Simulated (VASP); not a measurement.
Computed with revTPSS meta-GGA, VASP's PBE PAW potentials (set 64) (plane waves; VASP 6.6.1).

VASP ran on this input.

INCAR:
```
NELM=100
SYSTEM=Tm
NSW=30
LASPH=.TRUE.
LCHARG=.FALSE.
IBRION=2   # conjugate gradients
ALGO=Normal   # blocked Davidson
ISIF=4
ISMEAR=1   # Methfessel-Paxton
SIGMA=0.1   # width (eV)
LMIXTAU=.TRUE.
METAGGA=RTPSS
EDIFFG=-0.01
LMAXMIX=6
LREAL=.FALSE.
LWAVE=.FALSE.
EDIFF=1E-7   # SCF stop (eV)
PREC=Accurate
ENCUT=520
```

POSCAR:
```
Tm
1
    1.7734990687    -3.0717905638     0.0000000000
    1.7734990687     3.0717905638     0.0000000000
    0.0000000000     0.0000000000     5.4908784904
Tm
2
Direct
  0.3333330000   0.6666670000   0.2500000000
  0.6666670000   0.3333330000   0.7500000000
```

### KPOINTS
```
Automatic mesh
0
G
12 12 7
0 0 0
```

POTCAR, in this order: Tm_3 (PBE.64 set). Program: vasp_std.

The 4f electrons are frozen in the core of the lanthanide potential, so 4f levels and their magnetism are missing. VASP counts the total energy from the potential's reference atom, which was computed with PBE, not revTPSS.

**Question.** Predict the energy per atom (σ→0), band gap (on the k-mesh).

**Answer.** 
```json
{
 "energy per atom (σ→0)": "30135 meV/atom",
 "band gap (on the k-mesh)": "none (metal, semimetal or under 0.01 eV)"
}
```

OSZICAR:
```
...
DAV:   2     0.602702637472E+02    0.41102E-04   -0.10339E-04  2934   0.134E-01    0.238E-02
DAV:   3     0.602702789201E+02    0.15173E-04   -0.24721E-05  2590   0.428E-02    0.136E-02
DAV:   4     0.602702801839E+02    0.12638E-05   -0.49649E-06  3007   0.200E-02    0.439E-03
DAV:   5     0.602702791568E+02   -0.10271E-05   -0.10270E-06  2181   0.115E-02    0.216E-03
DAV:   6     0.602702792884E+02    0.13162E-06   -0.22535E-07  2061   0.500E-03    0.104E-03
DAV:   7     0.602702791440E+02   -0.14439E-06   -0.14973E-07  1896   0.325E-03    0.111E-03
DAV:   8     0.602702791459E+02    0.18781E-08   -0.30264E-08  1003   0.150E-03
   3 F= 0.60270279E+02 E0= 0.60270872E+02  d E =-.128216E-03
```

The positive total energy comes from that mismatched reference and doesn't mean that the metal is unbound; only differences between revTPSS runs with the same potential and settings have meaning. The crystal is Tm metal in the hcp structure. This cell is one point of a volume scan, at 1.03 of the reference volume. Symmetry was kept, so distortions that lower it aren't found.
